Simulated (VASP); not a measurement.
Level of theory: revPBE GGA, VASP's PBE PAW potentials (set 64) (plane waves; VASP).

VASP input:

INCAR:
```
LCHARG  =  .False.
SIGMA  =  0.01   ! width (eV)
PREC  =  Normal
LWAVE  =  .False.
NELM  =  200   ! most electronic steps
GGA  =  RE
ISPIN  =  2   ! spin-polarised
EDIFF  =  1E-6
MAGMOM  =  0
ENCUT  =  520   ! plane-wave cut-off (eV)
LORBIT  =  10
LREAL  =  .False.
SYSTEM  =  Ca atom
ISYM  =  0
ISMEAR  =  0
NUPDOWN  =  0
ALGO  =  All   ! all-band CG
LASPH  =  .True.
```

### KPOINTS
```
Automatic
0
gamma
1 1 1
0 0 0
```

**POSCAR**
```
Ca atom
1.0
 12.0000000000   0.0000000000   0.0000000000
  0.0000000000  12.5000000000   0.0000000000
  0.0000000000   0.0000000000  13.0000000000
Ca
1
Cartesian
  0.0000000000   0.0000000000   0.0000000000
```

POTCAR, in this order: Ca_sv (PBE.64 set). Program: vasp_gam. Read from the step before: WAVECAR.

Output of the run:

OSZICAR:
```
       N       E                     dE             d eps       ncg     rms           ort
SDA:   1    -0.266239481139E-01   -0.26624E-01    0.00000E+00     9   0.847E-02   0.000E+00
CGA:   2    -0.282358143201E-01   -0.16119E-02   -0.16110E-02     9   0.548E-02  -0.861E-04
CGA:   3    -0.294356931506E-01   -0.11999E-02   -0.11985E-02     9   0.182E-02   0.653E-04
CGA:   4    -0.296546103772E-01   -0.21892E-03   -0.22126E-03     9   0.362E-03   0.296E-04
CGA:   5    -0.297282253755E-01   -0.73615E-04   -0.73497E-04     9   0.180E-03   0.173E-04
CGA:   6    -0.297797237330E-01   -0.51498E-04   -0.50398E-04     9   0.150E-03   0.151E-04
CGA:   7    -0.298239081985E-01   -0.44184E-04   -0.43321E-04     9   0.805E-04   0.134E-04
CGA:   8    -0.298457942237E-01   -0.21886E-04   -0.21623E-04     9   0.308E-04   0.673E-05
CGA:   9    -0.298533253579E-01   -0.75311E-05   -0.74965E-05     9   0.921E-05   0.267E-05
CGA:  10    -0.298556190389E-01   -0.22937E-05   -0.22728E-05     9   0.312E-05   0.143E-05
CGA:  11    -0.298565395402E-01   -0.92050E-06   -0.89944E-06     9   0.105E-05   0.589E-06
   1 F= -.29856540E-01 E0= -.29856540E-01  d E =-.821262-115  mag=     0.0000
```

File OUTCAR:
```
------------------------ aborting loop because EDIFF is reached ----------------------------------------
  FORCE on cell =-STRESS in cart. coord.  units (eV):
  Direction    XX          YY          ZZ          XY          YZ          ZX
  --------------------------------------------------------------------------------------
  Total       -0.0318007     -0.0221553     -0.0174001     -0.0000135      0.0000021     -0.0000017
  in kB       -0.0261284     -0.0182035     -0.0142964     -0.0000111      0.0000017     -0.0000014
  external PRESSURE =      -0.0195428 kB  Pullay stress =       0.0000000 kB
  volume of cell :     1950.00
      direct lattice vectors                 reciprocal lattice vectors
    12.000000000  0.000000000  0.000000000     0.083333333  0.000000000  0.000000000
     0.000000000 12.500000000  0.000000000     0.000000000  0.080000000  0.000000000
     0.000000000  0.000000000 13.000000000     0.000000000  0.000000000  0.076923077
 POSITION                                       TOTAL-FORCE (eV/Angst)
 -----------------------------------------------------------------------------------
      0.00000      0.00000      0.00000         0.000006      0.000003      0.000003
 -----------------------------------------------------------------------------------
    total drift:                                0.000006      0.000003      0.000003
  FREE ENERGIE OF THE ION-ELECTRON SYSTEM (eV)
  ---------------------------------------------------
  free  energy   TOTEN  =        -0.0298565395 eV

  energy  without entropy=       -0.0298565395  energy(sigma->0) =       -0.02985654

 total charge

# of ion       s       p       d       tot
------------------------------------------
    1        2.182   5.794   0.000   7.976

 magnetization (x)

# of ion       s       p       d       tot
------------------------------------------
    1        0.000  -0.000   0.000   0.000
```
(Selected blocks of OUTCAR.)

The atom is in its closed-shell singlet ground state (4s²).

The cell is a free atom in a box.
